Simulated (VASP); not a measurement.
Input:

```
CELL_PARAMETERS angstrom
      0.00000     2.63830     2.77896
      2.63611     0.00000     2.77896
      2.63611     2.63830     0.00000
ATOMIC_POSITIONS crystal
  Zn 0.00000 0.00000 0.00000
  S  0.24453 0.25547 0.25547
```

These are PBE GGA, VASP's PBE PAW potentials (set 64) (plane waves; VASP) values and carry that method's errors. Settings: 400 eV cut-off, 8×8×8 Γ-centred mesh, Gaussian smearing of 0.050 eV, potentials Zn S.

Question: Give the stress tensor in GPa (positive for a compressed cell).

Answer: 
```
 3.87   0.00   0.00
 0.00   3.87  -0.75
 0.00  -0.75   1.60
```
The pressure is its mean diagonal, 3.11 GPa.

The compound is ZnS in the zinc blende structure. The cell was not relaxed at this level, atoms are displaced from their ideal sites.
